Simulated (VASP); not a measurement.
A convergence study with VASP on Mg$_{2}$Ge (antifluorite): one setting is varied, all else stays as given below, so the limit is that of these other settings. ε∞ is the independent-particle value. The 5×5×5 Γ-centred mesh is too coarse for it and gives Γ, where PBE's direct gap is small, too much weight: ε∞ comes out far too high, and the rows show only the convergence with the number of bands on this mesh.

```yaml
crystal:
  lattice:
    - [0.00000, 3.19500, 3.19500]
    - [3.19500, 0.00000, 3.19500]
    - [3.19500, 3.19500, 0.00000]
  atoms:
    - { symbol: Mg, position: [0.25000, 0.25000, 0.25000] }
    - { symbol: Mg, position: [0.75000, 0.75000, 0.75000] }
    - { symbol: Ge, position: [0.00000, 0.00000, 0.00000] }
```

Level of theory: PBE GGA, VASP's PBE PAW potentials (set 64) (plane waves; VASP). The tightest run used: 550 eV cut-off, 5×5×5 Γ-centred mesh, Gaussian smearing of 0.050 eV, potentials Mg Ge_d.

```
setting      mean ε∞  bands
-----------  -------  -----
NBANDS = 10    27.52     10
NBANDS = 11    30.09     11
NBANDS = 13    31.55     13
```

Q: These are the cheaper rows. Estimate the results at NBANDS = 137, and how far the last row shown lies from them.

A: 
```json
[
 {"quantity": "mean ε∞", "tightest run": "31.85", "last row shown is off by": "-0.30"}
]
```

The compound is Mg2Ge in the antifluorite structure. The cell was not relaxed at this level.
